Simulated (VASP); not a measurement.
All values below come from PBE GGA, VASP's PBE PAW potentials (set 64) (plane waves; VASP).

VASP ran on this input.

KPOINTS:
```
kpoints
0
G
  5 5 5
0 0 0
```

POSCAR:
```
LaB6
1
    4.1820940000     0.0000000000     0.0000000000
    0.0000000000     4.1820940000     0.0000000000
    0.0000000000     0.0000000000     4.1820940000
La B
1 6
Direct
  0.0000000000   0.0000000000   0.0000000000
  0.8001200000   0.5000000000   0.5000000000
  0.1998800000   0.5000000000   0.5000000000
  0.5000000000   0.8001200000   0.5000000000
  0.5000000000   0.1998800000   0.5000000000
  0.5000000000   0.5000000000   0.8001200000
  0.5000000000   0.5000000000   0.1998800000
```

### INCAR
```
ALGO  =  Normal
EDIFF  =  1E-6
ENCUT  =  400
GGA  =  PE
ISIF  =  2
ISMEAR  =  -1
LASPH  =  .TRUE.
LCHARG  =  .FALSE.
LMAXMIX  =  6
LREAL  =  .FALSE.
LWAVE  =  .FALSE.
NELM  =  100
PREC  =  Accurate
SIGMA  =  0.1
SYSTEM  =  LaB6
```

POTCAR, in this order: La B (PBE.64 set). Program: vasp_std.

At this cut-off the stress carries a Pulay error, which pulls relaxed volumes low. Gaps are read on the run's mesh, which can miss a band edge.

Estimate the energy per atom (σ→0), pressure, band gap (on the k-mesh).

| Item | Value |
|---|---|
| energy per atom (σ→0) | -7.002 eV/atom |
| band gap (on the k-mesh) | none (metal, semimetal or under 0.01 eV) |
| pressure | -33.1 kbar |

OSZICAR:
```
...
DAV:   9    -0.490589655196E+02    0.11518E+00   -0.29057E-01   604   0.471E+00    0.747E-01
DAV:  10    -0.490376548461E+02    0.21311E-01   -0.30556E-01   652   0.472E+00    0.216E-01
DAV:  11    -0.490363509878E+02    0.13039E-02   -0.14837E-02   556   0.120E+00    0.109E-01
DAV:  12    -0.490361194879E+02    0.23150E-03   -0.88065E-04   632   0.233E-01    0.679E-02
DAV:  13    -0.490358963260E+02    0.22316E-03   -0.15004E-03   622   0.356E-01    0.588E-03
DAV:  14    -0.490359023172E+02   -0.59911E-05   -0.51817E-05   512   0.496E-02    0.262E-03
DAV:  15    -0.490359027218E+02   -0.40461E-06   -0.32312E-06   492   0.165E-02
   1 F= -.49035903E+02 E0= -.49011786E+02  d E =-.482326E-01
```

The structure comes from a computed database's LaB6 entry, with the cell scaled on purpose, so the pressure isn't that of the entry's own cell; how it stands against other phases isn't given here. The cell was not relaxed at this level. The k-mesh is coarse (spacing up to 0.30 per Å, 2π included), so the numbers may not be converged in it. The run is one of a series of settings (KPOINTS 5×5×5 Γ-centred mesh against the base run), some of them coarse on purpose. The electron count is odd and the run is not spin-polarised, which forces a metal.
